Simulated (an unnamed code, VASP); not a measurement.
# ReS2 (1H ReS2 monolayer): VASP beside the unnamed code, part 2 of 2

Wanted: the spread between two codes on one cell, functional and k mesh. The cell is taken from a series of runs on this material, whose earlier steps may have relaxed, scaled, displaced or heated it; both programs get it as it stands.

VASP 6.6.1 and the unnamed code.

So far: Set-up; VASP: zone-centre phonons, PBEsol.

## (3) the unnamed code: zone-centre phonons, PBEsol

Level of this step: the unnamed code beside VASP: Kohn-Sham DFT, plane waves, PBEsol (unnamed code).

The unnamed code runs on its default PAW (the set named soft_2) files.

The same cell, functional, mesh and smearing now go to the unnamed code, which takes its cutoff from its data sets.

The input, input.yaml:

```yaml
crystal:
  lattice:
    - [3.2670926648, 0.0, 0.0]
    - [-1.6335463324, 2.8293852443, 0.0]
    - [0.0, 0.0, 29.999999876]
  atoms:
    - { symbol: Re, position: [0.0, 0.0, 0.2683333344] }
    - { symbol: S, position: [0.3333333333, 0.6666666667, 0.3163773004] }
    - { symbol: S, position: [0.3333333333, 0.6666666667, 0.2202893685] }
  periodic: [true, true, false]
kpoints:
  mp_grid: { grid: [6, 6, 1] }
hamiltonian:
  xc: pbesol
scf:
  occupations: { method: methfessel_paxton, width: 0.2 }
output:
  eigenvalues: true
phonons:
  method: dfpt
  qmesh: [2, 2, 1]
  temperatures: { t_max: 1000, t_step: 50 }
  qpath:
    path:
      - [0.0, 0.0, 0.0]
      - [0.5, 0.0, 0.0]
      - [0.33333333, 0.33333333, 0.0]
      - [0.0, 0.0, 0.0]
    npoints: 10
```

Run with:

```
$ dft run input.yaml --threads 4 --pin off --max-ram 16384MiB --backend cpu --events-out ev --progress --plain --runs-dir out
```

Numbers of over 12 decimals in the logs are rounded to 6 here.

Log:

```text
Engine: dft, aarch64-unknown-linux-gnu
Pseudopotentials: kind: paw
Pseudopotential: Re, paw, valence charge 15, recommended cutoff 420 eV (normal), Re.paw
Pseudopotential: S, paw, valence charge 6, recommended cutoff 420 eV (normal), S.paw
Functional definition: PBEsol
  exchange = pbesol_x
  correlation = pbesol_c
Crystal: 3 atoms, lattice volume = 277.316 Å³
Basis set: ecut = 420 eV, 5525 PW (Γ), exchange–correlation on 48×48×600 points (8 copies of the dense FFT grid, shifted against one another)
Bands: 18, of which v1, the nominal top of the filled ones, is band 14 counted from 1 (13 counted from 0)
Symmetry: 12 space group operations
k-points: 7 of 36 (time reversal used)
Non-local potential: Re, projectors of the file, l = 0: 3, l = 1: 2, l = 2: 2, l = 3: 1
Non-local potential: S, projectors of the file, l = 0: 2, l = 1: 2, l = 2: 2
PAW form: soft (Blöchl's): semilocal exchange-correlation on the pseudo side does not see the compensation charge
PAW frozen core: Re, regenerated for the run's functional, and the local potential with it (the file was generated under x = pbe(κ = 0.804, μ = 0.219515), c = pbe(β = 0.066725))
PAW frozen core: S, regenerated for the run's functional, and the local potential with it (the file was generated under x = pbe(κ = 0.804, μ = 0.219515), c = pbe(β = 0.066725))
PAW one-centre angular grid: Re, 590 points (default); XC on 64 Gauss nodes
PAW one-centre angular grid: S, 110 points (default); XC on 64 Gauss nodes
Initial density: superposition of atomic densities (neutral atoms: chi_scale 0, normalization atom), corrected by the library's trained network
Initial wavefunctions: pseudopotential atomic-orbital guess
Functional: x = pbesol(κ = 0.804, μ = 0.123457), c = pbesol(β = 0.046)
SCF iter   1: F=—  HF=-12507.985876 eV  |F-HF|=—  |Δ(HF+E_count)|=         —  Δρ=7.00e-3  dr2=3.09e-1  ethr=1.77e-3  ⟨swp⟩=13.4  Hψ=1167  notcnv=0
preconditioner: auto → LDOS  [insulator: Δε(μ)=0.310 eV  Ē_g=8.864 eV  σ=0.200 eV  W_gap=0.95  n_scr=16 (ndim 8)  ℏωp=9.7 eV  f_vac=0.771  D(μ)=1.41/eV (n_scr^D=8)  ε∞_Penn≈2.2  β→1.0]
SCF iter   2: F=—  HF=-12507.956139 eV  |F-HF|=—  |Δ(HF+E_count)|=   2.97e-2  S|Δr|=    0.00e0  Δρ=3.86e-3  dr2=4.87e-2  ethr=1.15e-3  ⟨swp⟩=2.7  Hψ=280  notcnv=0
SCF iter   3: F=—  HF=-12507.947642 eV  |F-HF|=—  |Δ(HF+E_count)|=   8.50e-3  S|Δr|=    0.00e0  Δρ=1.49e-3  dr2=1.15e-2  ethr=1.81e-4  ⟨swp⟩=3.3  Hψ=268  notcnv=0
SCF iter   4: F=—  HF=-12507.945700 eV  |F-HF|=—  |Δ(HF+E_count)|=   1.94e-3  S|Δr|=    0.00e0  Δρ=3.63e-4  dr2=9.04e-4  ethr=4.24e-5  ⟨swp⟩=2.4  Hψ=203  notcnv=0
SCF iter   5: F=—  HF=-12507.945593 eV  |F-HF|=—  |Δ(HF+E_count)|=   1.06e-4  S|Δr|=    0.00e0  Δρ=6.75e-5  dr2=2.10e-5  ethr=3.35e-6  ⟨swp⟩=2.9  Hψ=256  notcnv=0
SCF iter   6: F=—  HF=-12507.945593 eV  |F-HF|=—  |Δ(HF+E_count)|=   3.25e-7  S|Δr|=    0.00e0  Δρ=1.94e-5  dr2=4.85e-7  ethr=7.80e-8  ⟨swp⟩=3.4  Hψ=291  notcnv=0
SCF iter   7: F=—  HF=-12507.945579 eV  |F-HF|=—  |Δ(HF+E_count)|=   1.38e-5  S|Δr|=    0.00e0  Δρ=1.21e-5  dr2=4.33e-7  ethr=1.80e-9  ⟨swp⟩=3.4  Hψ=301  notcnv=0
SCF iter   8: F=—  HF=-12507.945579 eV  |F-HF|=—  |Δ(HF+E_count)|=   6.42e-8  S|Δr|=    0.00e0  Δρ=6.30e-6  dr2=1.19e-7  ethr=1.60e-9  ⟨swp⟩=2.0  Hψ=163  notcnv=0
SCF iter   9: F=—  HF=-12507.945579 eV  |F-HF|=—  |Δ(HF+E_count)|=   1.16e-8  S|Δr|=    0.00e0  Δρ=8.15e-7  dr2=1.53e-9  ethr=4.40e-10  ⟨swp⟩=3.3  Hψ=256  notcnv=0
SCF iter  10: F=—  HF=-12507.945579 eV  |F-HF|=—  |Δ(HF+E_count)|=   1.84e-9  S|Δr|=    0.00e0  Δρ=2.87e-7  dr2=2.73e-10  ethr=5.68e-12  ⟨swp⟩=4.3  Hψ=315  notcnv=0
SCF iter  11: F=-12507.945579 eV  HF=-12507.945579 eV  |F-HF|=0.00e0  |Δ(HF+E_count)|=   2.88e-9  S|Δr|=    0.00e0  Δρ=4.59e-8  dr2=6.47e-12  ethr=1.00e-12  ⟨swp⟩=13.9  Hψ=1275  notcnv=0
SCF 1 converged in 11 iterations: F = -12507.945579 eV  dr2 = 6.47e-12
  greatest PAW one-centre occupation: 0.999 electrons in one spin orbital (limit 2), on the Re atom at site 0 (counted from 0), in its partial waves of l = 0
phonons: the bands overlap, so this run is a metal and interpolates without the dipole-dipole term. If the crystal is really an insulator or semiconductor, its LO-TO splitting is missing
NSCF: frozen V_eff on 7 k-points
WARN: eigensolver did not converge (k=0): 1 band(s) unlocked after 2 eigensolves, warm-restarted (20 sweeps on the last) at ethr=1.10e-12 eV (storage-precision floor; scheduled 1.00e-12 eV) (lowest unlocked band 17, counted from 0; max residual 9.08e-6 eV among the unlocked bands, 9.08e-6 eV over every band; other slots of this pass that fall short are told together in one closing line; warning suppressed until the next SCF loop or pass starts)
WARN: eigensolver did not converge in 4 slots of this pass, the one above among them; of largest residual over every band (k=1): 1 band(s) unlocked (lowest unlocked band 17, counted from 0; max residual 9.58e-4 eV among the unlocked bands, 9.58e-4 eV over every band); of lowest unlocked band (k=0): band 17
NSCF: frozen V_eff on 13 k-points
DFPT response loops at q = (0, 0, 0) (fractional): preconditioner auto → none (partly filled bands, converged f_vac=0.775); β = 0.50; Broyden in place of MSR1
NSCF: frozen V_eff on 26 k-points
DFPT response loops at q = (0, -0.5, 0) (fractional): mixed as the last ones told, above
SCF converged after 11 iterations
Stability not checked: this state was not tested for a lower state beside it, because cold or Methfessel-Paxton smearing, or corrected tetrahedra, fill the levels in a way that the test cannot read (fill_not_monotonic; see scf.lower_state_search)
Free energy (F): -12507.945579 eV
Harris-Foulkes:  -12507.945579 eV  (|F-HF|=0.00e0)
Internal energy: -12507.948133 eV  (E = F + TS)
E sigma→0 (E₀):  -12507.946217 eV
Entropy (-TS):   0.002554 eV (0.851 meV/atom)
Fermi energy:    -4.055348 eV
--- Per-component energies (eV) ---
  E_band       = -663.400792
  E_kinetic    = 756.240200
  E_local      = -45982.833106  (includes V_loc(G=0)·N_el)
  E_nonlocal   = 110.078327
  E_hartree    = 22543.496239
  E_xc         = -592.939703
  E_vxc        = -478.122440  (∫ρ·V_xc dr)
  E_paw        = -9699.748019  (= ΣΔE_a)
  E_vpaw       = -155.755932  (= ΣTr[D̂ρ^β])
  E_aug_tail   = -0.000075  (compensation charges beyond the density's cutoff)
  E_ewald      = 20357.400844
  E_core_change = 0.357160  (= ΣΔE_core)
  E_smearing   = 0.002554  (= −TS)
  E_closure    = -0.000000  (closes the sum)
  Σ components = -12507.945579   (vs F -12507.945579, Δ=0.00e0)
--- Band table (eV; the first three rows and the last of 7) ---
  k-point 0: bands = [... 10 lower, -8.2679, -7.2994, -5.6489, -3.4160, -3.4160, -2.8484, -2.8484, -1.1171]
  k-point 1: bands = [... 10 lower, -8.7718, -6.9185, -6.1726, -3.5582, -3.3852, -3.2961, -2.7237, 0.0212]
  k-point 2: bands = [... 10 lower, -8.2428, -7.2904, -7.1524, -3.9360, -3.5588, -2.5992, -1.7164, 0.4769]
  k-point 6: bands = [... 10 lower, -8.9850, -7.8391, -6.3754, -5.2435, -2.4191, -2.4166, -1.1225, 0.7417]
--- Phonons (Γ-DFPT): 4 representative perturbations + reference (Σ response iterations 22) ---
  ASR residual: 1.712e-4 → 0.000e0 eV/Å²; symmetrization residual: 1.349e-6 eV/Å²
  ASR residual per site (eV/Å²): 1.71e-4 1.80e-5 1.80e-5
  Γ frequencies (cm⁻¹): 0.00 0.00 0.00 288.81 288.81 337.98 337.98 368.73 377.16
--- Phonons (arbitrary-q DFPT): 2 irreducible q on the 2×2×1 mesh ---
  q = [0.0000, 0.0000, 0.0000] (star 1, of the zone-centre solve; hermiticity 1.13e-7, symmetrization 1.71e-14): -0.00 -0.00 0.00 288.81 288.81 337.98 337.98 368.73 377.16
  q = [0.0000, -0.5000, 0.0000] (star 3, 6 solved perturbations on 13 of 36 k-point pairs; hermiticity 1.56e-6, symmetrization 3.40e-10): -186.45 51.35 99.54 298.46 299.67 316.76 320.97 330.14 353.23
  sum rule: each row above includes the acoustic sum rule's correction from the zone centre's row sums; it moved no ω² by more than (0.50 cm⁻¹)²
  mesh force constants: q→R imaginary residual 2.38e-17; ASR residual 1.712e-4 → 0.000e0 eV/Å²; symmetrization residual 1.421e-14 eV/Å²
  interpolated dispersion: 31 rows × 9 modes
  density of states and harmonic sums: on the 22×22×1 q-mesh, interpolated from the force constants of a 2×2×1 supercell (no non-analytic term)
  largest difference from the sums on the solved wave vectors: F 6.62e-2 eV, S 7.79e-5 and C_V 1.73e-5 eV/K
  zero-point energy: 0.126367 eV/cell   skipped modes (ω ≤ 0): 71, of them read as no rigid motion or as one in doubt: 68 (1.357e0 modes/cell left out, lowest -186.45 cm⁻¹)   left out of the sums: 1.52e-1 of the cell's modes: C_V's classical limit lies that fraction below 3 k_B per atom; for a crystal, a wire or a layer, F and S can be off by more, and a phonons.interpolated_qmesh denser along its periods is the remedy for the sampling
```

Elapsed: 31 s, on 4 threads of Arm Neoverse V2, shared host; peak memory 1 GiB.

In the SCF lines HF is the Harris–Foulkes energy and dr2 the Hartree energy of the density residual, in eV; the loop may stop once dr2 is under the threshold and the program's other checks hold. Hψ counts applications of the Hamiltonian.

## (4) Comparison

Known differences besides the potentials themselves: the unnamed code cuts the interaction across the vacuum, VASP repeats the sheet without a dipole correction; VASP's run holds the zone centre alone; the data sets hold 27 valence electrons in the unnamed code (on its default PAW (the set named soft_2) files) and 19 in VASP; the cutoff is 420 eV in the unnamed code and 600 eV in VASP; the unnamed code makes its cores anew for this functional, VASP keeps those of its PBE data sets. Total energies have different zeros and are not compared.

Compared:

```
                  quantity  unnamed  VASP  difference
optical mode 1 to 2 (cm⁻¹)   288.8  292.8     -1.37 %
optical mode 3 to 4 (cm⁻¹)   338.0  342.8     -1.40 %
     optical mode 5 (cm⁻¹)   368.7  374.3     -1.48 %
     optical mode 6 (cm⁻¹)   377.2  384.0     -1.77 %
```

Modes are paired by rising frequency, not by their patterns, so a pair may set unlike modes beside each other; they are those without the splitting of longitudinal modes. Where the cell holds vacuum, a pressure given here is an average over it and none of the material.

## (5) Results

| Property | Result |
| --- | --- |
| r.m.s. difference of the optical zone-centre modes, each program's sorted by frequency (zone-centre phonons, PBEsol) | 5.1 cm⁻¹ |
| difference in optical mode 6 (zone-centre phonons, PBEsol) | -1.8 % |

The r.m.s. difference of the optical zone-centre modes, each program's sorted by frequency is 5.1 cm⁻¹ (zone-centre phonons, PBEsol). The data sets hold unlike numbers of valence electrons (27 in the unnamed code and 19 in VASP), so part of the differences may come from the potentials. Among the rows given in per cent, the largest difference of the zone-centre phonons, PBEsol pair is in optical mode 6, -1.8 %. How closely two codes agree says nothing of how well the functional describes the real material.

[Lines on the potential files, build, host, timing and source positions are cut from VASP's logs without a mark.]

[Logs are printed without paths, hosts, clocks, repeated set-up lines and the standing remarks that a program may print on its own settings, such as how far it seeks lower states.]

[Hosts, paths, dates, database ids (printed as entryN), source tags and the programs' standing remarks are cut or masked in the printed files.]

[VASP runs that did not converge can be left out without a line of their own.]
